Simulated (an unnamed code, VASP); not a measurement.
Two plane-wave programs on BiCl

```
CELL_PARAMETERS angstrom
0.00000 3.09456 3.09456
3.09456 0.00000 3.09456
3.09456 3.09456 0.00000
ATOMIC_POSITIONS crystal
Bi 0.00000 0.00000 0.00000
Cl 0.50000 0.50000 0.50000
```

The cell was built by a generator and needn't be a form met in nature.

Alike in both runs: task relaxation of cell and atoms; functional r2SCAN; k mesh 5 × 5 × 5; occupations tetrahedron; no spin polarisation.

|  | VASP | unnamed code |
| --- | --- | --- |
| version | VASP 6.6.1 | unnamed code |
| potentials or method | VASP PAW PBE potentials, release 64 (Bi_d, Cl) | PAW plane waves |
| plane-wave cutoff (eV) | 600 | 500 |
| valence electrons in the cell | 22 | 22 |

```csv
,VASP,unnamed code,unnamed code less VASP
"gap on the k mesh at the Fermi level, each at its own relaxed structure (eV)",none,none,-
relaxed volume (Å³/atom),30.48,30.41,-0.063
relaxed cell length with the largest relative difference (Å),4.417,4.414,-0.0030
```

A gap of «none» marks a metal or a gap that the smearing closes. The unnamed code warned: «band_table_not_solved_further».

Caveats: the PAW data sets were made with another functional, which shifts forces and pressure a little (VASP); spin-orbit coupling is left out, which moves the levels of the heavy elements; tetrahedron occupations give inexact forces and stress in metals.
